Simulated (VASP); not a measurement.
The cell holds one NbC (rock salt) (100) slab, with vacuum along c, ions free to move until forces fall under 0.03 eV/Å, no reconstruction beyond this cell, dipole correction on.

Here is the system:

```
CELL_PARAMETERS angstrom
      3.16968     0.00000     0.00000
      0.00000     3.16968     0.00000
      0.00000     0.00000    28.49011
ATOMIC_POSITIONS crystal
  Nb 0.00000 0.50000 0.30843
  Nb 0.50000 0.00000 0.38336
  Nb 0.00000 0.50000 0.45973
  Nb 0.50000 0.00000 0.54027
  Nb 0.00000 0.50000 0.61664
  Nb 0.50000 0.00000 0.69157
  C  0.00000 0.50000 0.38128
  C  0.50000 0.00000 0.30196
  C  0.00000 0.50000 0.53861
  C  0.50000 0.00000 0.46139
  C  0.00000 0.50000 0.69804
  C  0.50000 0.00000 0.61872
```

Computed with PBE GGA, VASP's PBE PAW potentials (set 64) (plane waves; VASP). Numerical set-up: 450 eV cut-off, 9×9×1 Γ-centred mesh, first-order Methfessel-Paxton smearing of 0.10 eV, potentials Nb_sv C.

Slab and bulk use different k-meshes, so the surface energy is good to a few per cent at best.

| Item | Result |
|---|---|
| surface energy | 1.37 J/m² |
| work function | 3.71 eV |
| band gap (on the k-mesh) | none (metal, semimetal or under 0.01 eV) |

The cell is a thin slab with vacuum, built from NbC (rock salt): (100) face.
